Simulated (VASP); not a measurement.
All values below come from PBEsol GGA, VASP's PBE PAW potentials (set 64) (plane waves; VASP 6.6.1). Each cell was relaxed at this level.

The cells of B, C and D are ordered model structures, not necessarily phases that exist.    Without a dispersion term in the relaxation, distances and binding between the weakly bound layers, chains or molecules are unreliable, and so is what depends on them.

### Question
Which of these has an unstable (imaginary) mode at Γ?
(A) HgS, P3_221 (154)
(B) MgCdS2, P4/mmm (123)
(C) TaAu, P4/mmm (123)
(D) CuNi, Cmmm (65)

### Answer
D, CuNi, Cmmm (65). Its optical Γ-point modes are 69i, 181, 291 cm⁻¹. The run started spin-polarised and ended without moments. This ordered cell is a model; the real alloy is a face-centred cubic solid solution.
